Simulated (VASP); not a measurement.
```xyz
54
Lattice="0.0000 7.3546 7.3546 7.3546 0.0000 7.3546 7.3546 7.3546 0.0000" Properties=species:S:1:pos:R:3 pbc="T T T"
Y      0.0000     0.0000     0.0000
Y      9.8061     9.8061    14.7092
Y     12.2576    12.2576    14.7092
Y      2.4515     0.0000     2.4515
Y      4.9030     9.8061     9.8061
Y      7.3546    12.2576     9.8061
Y      4.9031     0.0000     4.9031
Y      7.3546     9.8061    12.2576
Y      9.8061    12.2576    12.2576
Y      0.0000     2.4515     2.4515
Y      9.8061     4.9030     9.8061
Y     12.2576     7.3546     9.8061
Y      2.4515     2.4515     4.9030
Y      4.9030     4.9030     4.9030
Y      7.3454     7.3518     7.3327
Y      7.3247     7.3173     4.8750
Y      4.9031     2.4515     7.3546
Y      7.3278     4.8815     7.3320
Y      9.8070     7.3137     7.3704
Y      0.0000     4.9031     4.9031
Y      9.8061     7.3546    12.2576
Y     12.2576     9.8061    12.2576
Y      2.4515     4.9031     7.3546
Y      4.9477     7.3935     7.3946
Y      7.3770     9.8011     7.3565
Y      4.9031     4.9031     9.8061
Y      7.3991     7.3700     9.8333
Y      9.8061     9.8061     9.8061
N      2.4515     2.4515     2.4515
N      4.9031     4.9031     2.4515
N      7.3546     7.3546     2.4515
N      4.9031     2.4515     4.9031
N      7.3546     4.9031     4.9031
N      9.8061     7.3546     4.9031
N      7.3546     2.4515     7.3546
N      9.8061     4.9031     7.3546
N     12.2576     7.3546     7.3546
N      2.4515     4.9031     4.9031
N      4.9031     7.3546     4.9031
N      7.3546     9.8061     4.9031
N      4.9031     4.9031     7.3546
N      9.8061     9.8061     7.3546
N      7.3546     4.9031     9.8061
N      9.8061     7.3546     9.8061
N     12.2576     9.8061     9.8061
N      2.4515     7.3546     7.3546
N      4.9031     9.8061     7.3546
N      7.3546    12.2576     7.3546
N      4.9031     7.3546     9.8061
N      7.3546     9.8061     9.8061
N      9.8061    12.2576     9.8061
N      7.3546     7.3546    12.2576
N      9.8061     9.8061    12.2576
N     12.2576    12.2576    12.2576
```

Method: PBE GGA, VASP's PBE PAW potentials (set 64) (plane waves; VASP). Run with PREC = Normal, LREAL = Auto, ISYM = 0, EDIFF = 1E-5, 400 eV cut-off, 1×1×1 Γ-centred mesh, Gaussian smearing of 0.050 eV, potentials Y_sv N.

The supercell is sampled at Γ alone, which is coarse: total energies, pressure and levels can be off, energies of defects by several tenths of an eV.

Problem. The ions are relaxed. Give the cell that the relaxation ends in.

Solution. 
```xyz
54
Lattice="0.0000 7.3546 7.3546 7.3546 0.0000 7.3546 7.3546 7.3546 0.0000" Properties=species:S:1:pos:R:3 pbc="T T T"
Y      7.3546    14.7011     7.3609
Y      2.4669     2.4397     0.0636
Y      4.8985     4.8664     0.0623
Y      9.8263    14.6479     9.8426
Y      4.9216     9.7333     9.8623
Y      7.3755    12.2179     9.8444
Y     12.2390    14.6441    12.2676
Y      7.3465     2.4371     4.9168
Y      9.8022     4.8463     4.9714
Y      7.3631     9.7874     2.4950
Y      2.4673     4.8455     2.5090
Y      4.8993     7.2916     2.4878
Y      9.7876     9.7298     4.9774
Y      4.9182     4.8469     4.9770
Y      7.3529     7.3534     7.3527
Y      7.3498     7.3214     4.6708
Y     12.2383     9.7966     7.4194
Y      7.3657     4.6618     7.3891
Y     10.0440     7.3245     7.3824
Y      7.3611    12.2130     4.9215
Y      2.4666     7.2902     4.9148
Y      4.9048     9.7352     4.9756
Y      9.8252    12.2204     7.4159
Y      4.6649     7.3278     7.3829
Y      7.3515    10.0367     7.3869
Y     12.2897    12.2058     9.8592
Y      7.3681     7.3197    10.0465
Y      9.8066     9.7367     9.8623
N      2.4326     2.5150     2.3695
N      4.8756     4.9782     2.3741
N      7.3392     7.3767     2.4676
N      4.9332     2.5231     4.8260
N      7.3525     4.9107     4.8687
N      9.8341     7.4160     4.8728
N      7.3634     2.4466     7.3270
N      9.8026     4.9138     7.2948
N     12.2549     7.3696     7.3371
N      2.4401     4.9849     4.8430
N      4.8993     7.4153     4.8711
N      7.3700     9.8549     4.8506
N      4.8808     4.9103     7.2956
N      9.8304     9.8380     7.2904
N      7.3316     4.9147     9.7961
N      9.8017     7.4146     9.7985
N     12.2576     9.8729     9.7191
N      2.4563     7.3730     7.3379
N      4.8959     9.8350     7.2910
N      7.3433    12.2405     7.3327
N      4.8780     7.4119     9.7962
N      7.3488     9.8407     9.7943
N      9.7635    12.3351     9.7336
N      7.3648     7.3794    12.2612
N      9.8234     9.8788    12.1839
N     12.2647    12.3392    12.1910
```

Problem. How much energy does the relaxation gain?

Solution. The energy (σ→0) changes by -62.3 meV/atom, in 50 ionic steps.

The cell is a supercell with a defect, built from a database entry that may be metastable or hypothetical: Y_N. The run is not spin-polarised, so no state with unpaired spins was tried.
